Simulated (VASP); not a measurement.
Computed with PBE GGA, VASP's PBE PAW potentials (set 64) (plane waves; VASP 6.6.1).

Input for VASP

INCAR:
```
ALGO = Normal
DIPOL = 0.5 0.5 0.5
EDIFF = 1E-5
EDIFFG = -0.03
ENCUT = 400
GGA = PE
IBRION = 2
IDIPOL = 3
ISIF = 2
ISMEAR = 0
LASPH = T
LCHARG = F
LDIPOL = T
LMAXMIX = 4
LREAL = F
LWAVE = T
NELM = 100
NELMIN = 4
NSW = 50
PREC = Normal
SIGMA = 0.05
SYSTEM = SnTe(110) slab
```

### POSCAR
```
SnTe(110) slab
1.0
  4.5295509394   0.0000000000   0.0000000000
  0.0000000000   6.4057521652   0.0000000000
  0.0000000000   0.0000000000  28.7921785267
Sn Te
6 6
Cartesian
  0.0000000000   0.0000000000   8.7341649404
  2.2647754697   3.2028760826  10.9989289112
  0.0000000000   0.0000000000  13.2636928819
  2.2647754697   3.2028760826  15.5284856448
  0.0000000000   0.0000000000  17.7932496155
  2.2647754697   3.2028760826  20.0580135863
  2.2647754697   0.0000000000  10.9989289112
  0.0000000000   3.2028760826   8.7341649404
  2.2647754697   0.0000000000  15.5284856448
  0.0000000000   3.2028760826  13.2636928819
  2.2647754697   0.0000000000  20.0580135863
  0.0000000000   3.2028760826  17.7932496155
```

**KPOINTS**
```
Automatic mesh
0
Gamma
5 3 1
0 0 0
```

POTCAR, in this order: Sn_d Te (PBE.64 set). Program: vasp_std.

What does the run give for the energy per atom (σ→0)?

- energy per atom (σ→0): -3732 meV/atom

File OSZICAR:
```
...
DAV:   4    -0.447780531491E+02   -0.46874E-06   -0.71578E-07   504   0.399E-03
  15 F= -.44778053E+02 E0= -.44778053E+02  d E =-.356252E-02
       N       E                     dE             d eps       ncg     rms          rms(c)
DAV:   1    -0.447765926874E+02    0.14600E-02   -0.74023E-01   896   0.251E+00    0.201E-01
DAV:   2    -0.447791169239E+02   -0.25242E-02   -0.26382E-02  1200   0.596E-01    0.573E-02
DAV:   3    -0.447791239080E+02   -0.69840E-05   -0.49738E-04  1080   0.913E-02    0.546E-02
DAV:   4    -0.447791236370E+02    0.27099E-06   -0.36734E-05   856   0.213E-02
  16 F= -.44779124E+02 E0= -.44779124E+02  d E =-.107049E-02
```

The cell is a thin slab with vacuum, built from SnTe (rock salt, which distorts at low temperature): (110) face.
